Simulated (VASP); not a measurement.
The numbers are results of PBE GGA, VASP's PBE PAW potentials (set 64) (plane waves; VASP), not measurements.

The input files of a VASP run:

### KPOINTS
```
Automatic mesh
0
Gamma
5 5 3
0 0 0
```

**INCAR**
```
SYSTEM = CdI2
PREC = Accurate; ENCUT = 400; LREAL = .FALSE.
LASPH = .TRUE.
EDIFF = 1E-6; NELM = 100; ALGO = Normal
LMAXMIX = 4
ISMEAR = -1; SIGMA = 0.3
GGA = PE
ISIF = 2
LWAVE = .FALSE.; LCHARG = .FALSE.
```

File POSCAR:
```
CdI2
13.99440
  0.1545189504  -0.2676346967   0.0000000000
  0.1545189504   0.2676346967   0.0000000000
  0.0000000000   0.0000000000   0.5000000000
Cd I
1 2
Direct
  0.0000000000   0.0000000000   0.0000000000
  0.3333330000   0.6666670000   0.2490000000
  0.6666670000   0.3333330000   0.7510000000
```

POTCAR, in this order: Cd I (PBE.64 set). Program: vasp_std.

Output of the run:

OSZICAR:
```
       N       E                     dE             d eps       ncg     rms          rms(c)
DAV:   1     0.140548957180E+03    0.14055E+03   -0.10058E+04   408   0.105E+03
DAV:   2     0.146048072864E+01   -0.13909E+03   -0.13712E+03   525   0.253E+02
DAV:   3    -0.576976551347E+01   -0.72302E+01   -0.72195E+01   449   0.604E+01
DAV:   4    -0.588548481442E+01   -0.11572E+00   -0.11571E+00   667   0.715E+00
DAV:   5    -0.588584916208E+01   -0.36435E-03   -0.36434E-03   493   0.383E-01    0.590E+00
DAV:   6    -0.555415439901E+01    0.33169E+00   -0.74400E-01   435   0.857E+00    0.501E+00
DAV:   7    -0.552800175166E+01    0.26153E-01   -0.21838E-01   470   0.299E+00    0.216E+00
DAV:   8    -0.552786152384E+01    0.14023E-03   -0.26260E-02   453   0.191E+00    0.384E-01
DAV:   9    -0.552778040329E+01    0.81121E-04   -0.30702E-03   481   0.617E-01    0.107E-01
DAV:  10    -0.552779550976E+01   -0.15106E-04   -0.34252E-04   471   0.199E-01    0.379E-02
DAV:  11    -0.552781151331E+01   -0.16004E-04   -0.37034E-05   498   0.524E-02    0.169E-02
DAV:  12    -0.552781145219E+01    0.61121E-07   -0.19979E-06   465   0.120E-02
   1 F= -.55278115E+01 E0= -.54965624E+01  d E =-.624981E-01
```

**OUTCAR**
```
------------------------ aborting loop because EDIFF is reached ----------------------------------------
  FORCE on cell =-STRESS in cart. coord.  units (eV):
  Direction    XX          YY          ZZ          XY          YZ          ZX
  --------------------------------------------------------------------------------------
  Total       -0.0381909     -0.0381909     -0.0150211      0.0000000     -0.0000000      0.0000000
  in kB       -0.5398634     -0.5398635     -0.2123375      0.0000000     -0.0000000      0.0000000
  external PRESSURE =      -0.4306881 kB  Pullay stress =       0.0000000 kB
  volume of cell :      113.34
      direct lattice vectors                 reciprocal lattice vectors
     2.162400000 -3.745387000  0.000000000     0.231224565 -0.133497553  0.000000000
     2.162400000  3.745387000  0.000000000     0.231224565  0.133497553  0.000000000
     0.000000000  0.000000000  6.997200000     0.000000000  0.000000000  0.142914309
  FREE ENERGIE OF THE ION-ELECTRON SYSTEM (eV)
  ---------------------------------------------------
  free  energy   TOTEN  =        -5.5278114522 eV

  energy  without entropy=       -5.4653133147  energy(sigma->0) =       -5.49656238
```
(Selected blocks of OUTCAR.)

File OUTCAR:
```
 val. band max:        1.4520365404   @ k =   0.2000  -0.0000   0.0000

 cond. band min:       3.7820686146   @ k =   0.0000   0.0000   0.0000


 Fermi energy:         2.8365310949

 k-point     1 :       0.0000    0.0000    0.0000
  band No.  band energies     occupation
      1     -10.3798      2.00000
      2      -9.7774      2.00000
      3      -5.9871      2.00000
      4      -5.9871      2.00000
      5      -5.8850      2.00000
      6      -5.8201      2.00000
      7      -5.8201      2.00000
      8      -2.0076      2.00000
      9       1.2176      1.99098
     10       1.2176      1.99098
     11       1.3341      1.98672
     12       1.3342      1.98672
     13       1.3704      1.98503
     14       3.7821      0.08204
     15       5.9808      0.00006
     16       7.7928      0.00000
     17       7.7928      0.00000

 k-point     2 :       0.2000   -0.0000    0.0000
  band No.  band energies     occupation
      1     -10.2180      2.00000
      2      -9.7550      2.00000
      3      -5.9669      2.00000
      4      -5.9157      2.00000
      5      -5.8521      2.00000
      6      -5.8242      2.00000
      7      -5.8126      2.00000
      8      -1.8576      2.00000
      9      -0.1048      1.99989
     10       0.4967      1.99918
     11       0.6970      1.99840
     12       1.3708      1.98501
     13       1.4520      1.98039
     14       4.6322      0.00502
     15       6.5871      0.00001
     16       7.4552      0.00000
     17       8.1142      0.00000

 k-point     3 :       0.4000    0.0000    0.0000
  band No.  band energies     occupation
      1      -9.8998      2.00000
      2      -9.7453      2.00000
      3      -5.9548      2.00000
      4      -5.8902      2.00000
      5      -5.8144      2.00000
      6      -5.7763      2.00000
      7      -5.7122      2.00000
      8      -1.9885      2.00000
      9      -0.9196      1.99999
     10      -0.3287      1.99995
     11       0.1916      1.99970
...
```

Unless said otherwise, spin-orbit coupling is left out, though it shifts the bands of the heavy elements here.

The compound is CdI2 in the 1T layered structure. The cell was not relaxed at this level. The run is one of a series of settings (ISMEAR = -1, SIGMA = 0.3 against the base run), some of them coarse on purpose.
